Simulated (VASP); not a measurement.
An input for Quantum ESPRESSO's pw.x (written as the equivalent of a VASP run, and not itself run):

```
&CONTROL
  calculation = 'scf'
  pseudo_dir = './pseudo'
  outdir = './out'
  tprnfor = .true.
  tstress = .true.
/
&SYSTEM
  ibrav = 0
  nat = 3
  ntyp = 2
  ecutwfc = 84
  occupations = 'smearing'
  smearing = 'methfessel-paxton'
  degauss = 0.00735
  input_dft = 'pbe'
/
&ELECTRONS
  conv_thr = 7.3e-09
  electron_maxstep = 100
/
ATOMIC_SPECIES
  Te 127.600 Te.upf
  Pt 195.084 Pt.upf
CELL_PARAMETERS angstrom
     2.0420443   -3.5369240    0.0000000
     2.0420443    3.5369240    0.0000000
     0.0000000    0.0000000    5.3828961
ATOMIC_POSITIONS crystal
  Te   0.3333330  0.6666670  0.2486094
  Te   0.6666670  0.3333330  0.7467463
  Pt   1.0000000  0.0000000  0.0000000
K_POINTS automatic
  8 8 6 0 0 0
```

Task: Write the VASP files for the same calculation (PBE).

Result: Several could match; the one computed here: 
### POSCAR
```
PtTe2
10.7657920
  0.1896789640  -0.3285335663   0.0000000000
  0.1896789640   0.3285335663   0.0000000000
  0.0000000000   0.0000000000   0.5000000139
Te Pt
2 1
direct
  0.3333330000   0.6666670000   0.2486093572
  0.6666670000   0.3333330000   0.7467463028
  1.0000000000   0.0000000000   0.0000000000
```

### INCAR
```
SYSTEM = PtTe2
PREC = Accurate; ENCUT = 480; LREAL = .False.
LASPH = .True.
EDIFF = 1E-7; NELM = 100; ALGO = Normal
LMAXMIX = 6
ISMEAR = 1; SIGMA = 0.1
GGA = PE
ISIF = 2
LWAVE = .False.; LCHARG = .False.
```

**KPOINTS**
```
Automatic mesh
0
Gamma
8 8 6
0 0 0
```

POTCAR, in this order: Te Pt (PBE.64 set). Program: vasp_std.

The two are equivalent in intent, not identical: the potentials are each code's own (VASP's PAW set, PseudoDojo norm-conserving files in pw.x), so ENCUT and ecutwfc are chosen apart and not converted; conv_thr bounds pw.x's estimated SCF error, while EDIFF bounds the energy change between steps.

The compound is PtTe2 in the 1T layered structure. This cell was strained or had an atom moved on purpose.
